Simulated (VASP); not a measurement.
Computed with PBEsol GGA, VASP's PBE PAW potentials (set 64) (plane waves; VASP).

Input for VASP

### INCAR
```
! general
SYSTEM   =  TiHg
PREC     =  Accurate
ENCUT    =  300
LREAL    =  F
LASPH    =  T

! electronic loop
EDIFF    =  1E-6
NELM     =  100
ALGO     =  Normal
LMAXMIX  =  6

! smearing
ISMEAR   =  -1
SIGMA    =  0.05

! functional
GGA      =  PS

! spin
ISPIN    =  2

! ions
ISIF     =  2

! output
LWAVE    =  F
LCHARG   =  F
LORBIT   =  11
```

**KPOINTS**
```
Automatic
0
gamma
  7 7 6
0 0 0
```

POSCAR:
```
TiHg
3.0025830
  1.0000000000   0.0000000000   0.0000000000
  0.0000000000   1.0000000000   0.0000000000
  0.0000000000   0.0000000000   1.3600007061
Ti Hg
1 1
direct
  0.5000000000   0.5000000000   0.5000000000
  0.0000000000   0.0000000000   0.0000000000
```

POTCAR, in this order: Ti_sv Hg (PBE.64 set). Program: vasp_std. The INCAR's line for the spin-polarised start is left out here.

The resulting files:

File OSZICAR:
```
       N       E                     dE             d eps       ncg     rms          rms(c)
DAV:   1     0.169399242311E+03    0.16940E+03   -0.96430E+03  2808   0.110E+03
DAV:   2     0.205767688596E+01   -0.16734E+03   -0.16479E+03  2944   0.347E+02
DAV:   3    -0.101147552769E+02   -0.12172E+02   -0.12094E+02  4619   0.845E+01
DAV:   4    -0.104170921159E+02   -0.30234E+00   -0.30171E+00  3023   0.112E+01
DAV:   5    -0.104252006862E+02   -0.81086E-02   -0.81051E-02  3504   0.142E+00    0.111E+01
DAV:   6    -0.927378157997E+01    0.11514E+01   -0.55852E+00  3036   0.225E+01    0.424E+00
DAV:   7    -0.919586080189E+01    0.77921E-01   -0.63197E-01  3050   0.755E+00    0.374E+00
DAV:   8    -0.917919684943E+01    0.16664E-01   -0.88578E-02  2971   0.256E+00    0.163E+00
DAV:   9    -0.917759357944E+01    0.16033E-02   -0.11448E-02  3025   0.113E+00    0.426E-01
DAV:  10    -0.917810626212E+01   -0.51268E-03   -0.77418E-04  3393   0.221E-01    0.149E-01
DAV:  11    -0.917812658001E+01   -0.20318E-04   -0.94744E-04  3170   0.203E-01    0.472E-02
DAV:  12    -0.917813011659E+01   -0.35366E-05   -0.10062E-04  2999   0.848E-02    0.178E-02
DAV:  13    -0.917813275979E+01   -0.26432E-05   -0.71203E-06  2857   0.263E-02    0.107E-02
DAV:  14    -0.917813270257E+01    0.57220E-07   -0.91449E-07  1574   0.935E-03
   1 F= -.91781327E+01 E0= -.91699315E+01  d E =-.164024E-01  mag=     0.8750
```

OUTCAR:
```
------------------------ aborting loop because EDIFF is reached ----------------------------------------
  FORCE on cell =-STRESS in cart. coord.  units (eV):
  Direction    XX          YY          ZZ          XY          YZ          ZX
  --------------------------------------------------------------------------------------
  Total       -0.7328835     -0.7328835     -0.6227196      0.0000000     -0.0000000      0.0000000
  in kB      -31.8949061    -31.8949061    -27.1006014      0.0000000     -0.0000000      0.0000000
  external PRESSURE =     -30.2968046 kB  Pullay stress =       0.0000000 kB
  volume of cell :       36.81
      direct lattice vectors                 reciprocal lattice vectors
     3.002583000  0.000000000  0.000000000     0.333046580  0.000000000  0.000000000
     0.000000000  3.002583000  0.000000000     0.000000000  0.333046580  0.000000000
     0.000000000  0.000000000  4.083515000     0.000000000  0.000000000  0.244887064
 POSITION                                       TOTAL-FORCE (eV/Angst)
 -----------------------------------------------------------------------------------
      1.50129      1.50129      2.04176         0.000000      0.000000      0.000000
      0.00000      0.00000      0.00000         0.000000      0.000000      0.000000
 -----------------------------------------------------------------------------------
    total drift:                                0.000000     -0.000000     -0.000000
  FREE ENERGIE OF THE ION-ELECTRON SYSTEM (eV)
  ---------------------------------------------------
  free  energy   TOTEN  =        -9.1781327026 eV

  energy  without entropy=       -9.1617303348  energy(sigma->0) =       -9.16993152

 total charge

# of ion       s       p       d       tot
------------------------------------------
    1        2.168   6.087   1.885  10.140
    2        0.843   0.610   9.199  10.652
--------------------------------------------------
tot          3.010   6.697  11.084  20.791

 magnetization (x)

# of ion       s       p       d       tot
------------------------------------------
    1        0.008   0.018   0.621   0.646
    2       -0.010   0.009   0.022   0.022
--------------------------------------------------
tot         -0.002   0.027   0.643   0.668
```
(Selected blocks of OUTCAR.)

File OUTCAR:
```
 val. band max:        6.3621647473   @ k =   0.4286   0.0000   0.1667

 cond. band min:       6.3686407382   @ k =   0.2857   0.1429   0.3333


 Fermi energy:         6.3656631116

 spin component 1

 k-point     1 :       0.0000    0.0000    0.0000
  band No.  band energies     occupation
      1     -50.8402      1.00000
      2     -27.2929      1.00000
      3     -27.0440      1.00000
      4     -27.0440      1.00000
      5      -3.2065      1.00000
      6      -2.3153      1.00000
      7      -1.8367      1.00000
      8      -0.7228      1.00000
      9      -0.7228      1.00000
     10      -0.2352      1.00000
     11       5.2885      1.00000
     12       5.6044      1.00000
     13       7.2117      0.00000
     14       8.0179      0.00000
     15       8.0179      0.00000
     16       8.5555      0.00000
     17      13.2802      0.00000

 k-point     2 :       0.1429    0.0000    0.0000
  band No.  band energies     occupation
      1     -50.8347      1.00000
      2     -27.2879      1.00000
      3     -27.0964      1.00000
      4     -27.0398      1.00000
      5      -2.8193      1.00000
      6      -2.0983      1.00000
      7      -1.7124      1.00000
      8      -0.9095      1.00000
      9      -0.6885      1.00000
     10      -0.3714      1.00000
     11       5.3676      1.00000
     12       5.7639      0.99999
     13       6.3397      0.62711
     14       7.9840      0.00000
     15       8.2516      0.00000
     16       9.3290      0.00000
     17      12.2209      0.00000

 k-point     3 :       0.2857    0.0000    0.0000
  band No.  band energies     occupation
      1     -50.8222      1.00000
      2     -27.2766      1.00000
      3     -27.2133      1.00000
      4     -27.0300      1.00000
      5      -2.2920      1.00000
      6      -1.4216      1.00000
      7      -1.2946      1.00000
      8      -0.9437      1.00000
      9      -0.6622      1.00000
...
```

At this cut-off the stress carries a Pulay error, which pulls relaxed volumes low. The run has a spin-polarised start. Unless said otherwise, spin-orbit coupling is left out, though it shifts the bands of the heavy elements here.

The structure comes from a computed database's TiHg entry (P4/mmm); how it stands against other phases isn't given here. The cell was not relaxed at this level. The run is one of a series of settings (GGA = PS, POTCAR Ti_sv Hg (PBE.64 set) against the base run), some of them coarse on purpose.
